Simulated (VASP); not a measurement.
These are AM05 GGA, VASP's PBE PAW potentials (set 64) (plane waves; VASP) values and carry that method's errors.

VASP input:

### KPOINTS
```
Automatic mesh
0
Gamma
13 13 13
0 0 0
```

### POSCAR
```
Cr
1
    2.8640060896     0.0000000000     0.0000000000
    0.0000000000     2.8640060896     0.0000000000
    0.0000000000     0.0000000000     2.8640060896
Cr
2
Direct
  0.0000000000   0.0000000000   0.0000000000
  0.5000000000   0.5000000000   0.5000000000
```

INCAR:
```
SYSTEM  =  Cr
PREC  =  Accurate; ENCUT  =  520; LREAL  =  .FALSE.
LASPH  =  .TRUE.
EDIFF  =  1E-7; NELM  =  100; ALGO  =  Normal
LMAXMIX  =  4
ISMEAR  =  1; SIGMA  =  0.1
GGA  =  AM
ISIF  =  2
LWAVE  =  .FALSE.; LCHARG  =  .FALSE.
```

POTCAR, in this order: Cr_pv (PBE.64 set). Program: vasp_std.

What does the run give for the energy per atom (σ→0), pressure, band gap (on the k-mesh)?

```json
{
 "energy per atom (σ→0)": "-9.975 eV/atom",
 "band gap (on the k-mesh)": "none (metal, semimetal or under 0.01 eV)",
 "pressure": "-14.36 GPa"
}
```

File OSZICAR:
```
...
DAV:   8    -0.199492438473E+02    0.26739E-01   -0.25226E-02  3616   0.222E+00    0.176E-01
DAV:   9    -0.199491237108E+02    0.12014E-03   -0.40465E-03  2992   0.747E-01    0.109E-01
DAV:  10    -0.199490554434E+02    0.68267E-04   -0.33787E-04  3224   0.188E-01    0.498E-02
DAV:  11    -0.199490470640E+02    0.83793E-05   -0.65228E-05  3400   0.951E-02    0.448E-03
DAV:  12    -0.199490488973E+02   -0.18333E-05   -0.13026E-06  3456   0.108E-02    0.451E-03
DAV:  13    -0.199490490170E+02   -0.11965E-06   -0.31998E-08  1576   0.130E-03    0.169E-03
DAV:  14    -0.199490490799E+02   -0.62955E-07   -0.76766E-09  1384   0.920E-04
   1 F= -.19949049E+02 E0= -.19949139E+02  d E =0.269314E-03
```

The crystal is bcc Cr in its two-atom cubic cell, run without magnetic order. This cell is one point of a volume scan, at 1.06 of the reference volume. The run is not spin-polarised, so no magnetic state was tried.
